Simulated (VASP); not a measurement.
# La3OsO10 (a cell with a defect): single point with PBE

La3OsO10 (a cell with a defect):

```
La Os O
1.0
     4.12378    4.11914    0.12031
     3.98148   -3.97777    0.14738
     2.88949    0.07542   -6.19234
La Os O
3 1 10
Cartesian
  4.1521 0.0356 0.2408
  5.4593 -1.9726 -2.8947
  5.5472 2.0593 -2.9612
  3.4081 0.0400 -5.0947
  9.7597 0.6699 -5.3722
  1.1682 0.0198 -0.5528
  7.7530 -2.1531 -4.6967
  3.4124 -2.4710 -2.2508
  3.7168 1.4677 -1.6494
  7.3737 2.2932 -5.0097
  5.3289 -0.0709 -4.4330
  5.3701 -0.1811 -1.8896
  2.8096 -0.0756 -3.4148
  7.6980 0.5524 -2.5759
```

The cell was built by a generator and needn't be a form met in nature.

| Item | Value |
| --- | --- |
| Program | VASP 6.6.1 |
| Task | single point |
| Functional | PBE |
| Potentials or basis | VASP PAW PBE potentials, release 64 (La, Os, O) |
| Cutoff | 520 eV |
| k mesh | 3 × 3 × 3 |
| Occupations | gaussian, width 0.1 eV |
| Spin | no spin polarisation |

```yaml
Pressure: 10.4 GPa
Largest_force: 12.815 eV/Å
Band_gap_on_the_k_mesh: none (metal or under the smearing width)
```

Forces in eV/Å, atoms in the order of the input:
```
La    1.035   0.808  -1.541
La    3.279  -0.671  -1.180
La   -3.060  -0.782  -0.314
Os   -1.691   0.666  -3.294
O     1.016  -0.824   0.592
O     0.882  -0.579  -1.539
O     0.131   2.746   0.607
O    -1.674  10.276   6.791
O    -0.358   0.694   0.589
O    -0.090  -0.641   0.241
O    -0.224  -0.408  -0.390
O    -0.431   0.809   2.158
O    -0.772  -0.618   2.643
O     1.958 -11.473  -5.362
```

Stress tensor (GPa, compression positive):
```
 6.28 -1.20 -3.22
-1.20 14.84  7.18
-3.22  7.18  9.93
```

Levels at points of the mesh, in eV from the Fermi level:
```
           k point  band 46  band 47  band 48  band 49  band 50  band 51  band 52  band 53  band 54  band 55
(0.00, 0.00, 0.00)    -1.39    -1.20    -0.96    -0.58    -0.29    -0.10     0.13     3.62     3.65     3.73
```

Run time: 28 min on 1 thread of Intel(R) Xeon(R) Platinum 8488C (Sapphire Rapids), on a shared host, peak memory 0.39 GiB.

Caveat: the k mesh is coarse (spacing up to 0.39 Å⁻¹), so the values aren't converged; the standard files for N, O and F lose accuracy on very short bonds; an odd number of electrons without spin polarisation forces a metal; a magnetic or distorted state may lie lower. Spin-orbit coupling is left out, which matters for the levels of La, Os.
